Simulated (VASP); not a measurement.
A run of VASP 6.6.1:

Contents of INCAR:

```
PREC = Accurate
ENCUT = 520
EDIFF = 1E-6
ISMEAR = -1
SIGMA = 0.05
LREAL = F
LASPH = T
NELM = 100
ALGO = Fast
ISIF = 2
LWAVE = F
LCHARG = F
GGA = PE
NBANDS = 41
```

Contents of KPOINTS:

```
regular mesh
0
Gamma
  4 3 2
```

The input POSCAR:

```
LaMg2InAg2Pb
1.0
   -5.0318080000      0.0892160000      0.0272190000
   -2.5931670000      4.4375060000     -0.0674880000
    0.0465210000      0.1600510000     -8.6807110000
Pb Mg Ag In La
1 2 2 1 1
Direct
    0.4326837078      0.4762182323      0.7791480677
    0.0616548117      0.2501360289      0.6828028259
    0.6904019056      0.8509984280      0.9100378837
    0.1514992228      0.6553372899      0.0921311923
    0.7755439061      0.3656120201      0.3255746108
    0.4567942103      0.0461002471      0.2102362661
    0.1103144458      0.7349687228      0.4654833089
```

Potentials or basis: VASP PAW PBE potentials, release 64 (Pb_d, Mg, Ag, In_d, La).

Run with:

```sh
$ cat potpaw_PBE.64/Pb_d/POTCAR potpaw_PBE.64/Mg/POTCAR potpaw_PBE.64/Ag/POTCAR potpaw_PBE.64/In_d/POTCAR potpaw_PBE.64/La/POTCAR > POTCAR
$ mpirun -np 1 vasp_std > vasp.out
```

Hardware: 1 thread of Intel(R) Xeon(R) Platinum 8259CL CPU @ 2.50GHz (Skylake/Cascade Lake) (shared host).

Question: Estimate the wall time of this run.

Answer: Run time: 14 min on 1 thread of Intel(R) Xeon(R) Platinum 8259CL CPU @ 2.50GHz (Skylake/Cascade Lake) (shared host), peak memory 0.45 GiB. Counts: scf iterations 69, k points 14.
